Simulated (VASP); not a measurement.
Mn$_{3}$Ge (space group Fm-3m): computed properties

Computed with r2SCAN meta-GGA, VASP's PBE PAW potentials (set 64) (plane waves; VASP 6.6.1).

```
Quantity                                                               Value
----------------------------------  ----------------------------------------
space group                                                      Fm-3m (225)
cell                                 a = b = c = 5.753 Å, α = β = γ = 90.00°
volume per atom                                                11.90 Å³/atom
band gap (over mesh and band path)  none (metal, semimetal or under 0.01 eV)
moment per Mn3Ge unit                                                1.00 μB
density                                                           8.28 g/cm³
```

```cif
data_GeMn3
_chemical_formula_sum 'Mn3 Ge1'
_space_group_name_H-M_alt 'P 1'
_space_group_IT_number 1
_cell_length_a 4.06804
_cell_length_b 4.06804
_cell_length_c 4.06804
_cell_angle_alpha 60.000
_cell_angle_beta 60.000
_cell_angle_gamma 60.000
loop_
_space_group_symop_operation_xyz
  'x, y, z'
loop_
_atom_site_label
_atom_site_type_symbol
_atom_site_fract_x
_atom_site_fract_y
_atom_site_fract_z
_atom_site_occupancy
Mn1 Mn 0.25000 0.25000 0.25000 1
Mn2 Mn 0.75000 0.75000 0.75000 1
Mn3 Mn 0.50000 0.50000 0.50000 1
Ge1 Ge 0.00000 0.00000 0.00000 1
```

The state is ferrimagnetic: Mn1 and Mn2 carry about -1.27 μB each, opposite to Mn3 with 3.41 μB.

The structure comes from a computed database's Mn3Ge entry (Fm-3m); how it stands against other phases isn't given here. It was relaxed first. Symmetry was kept, so distortions that lower it aren't found.
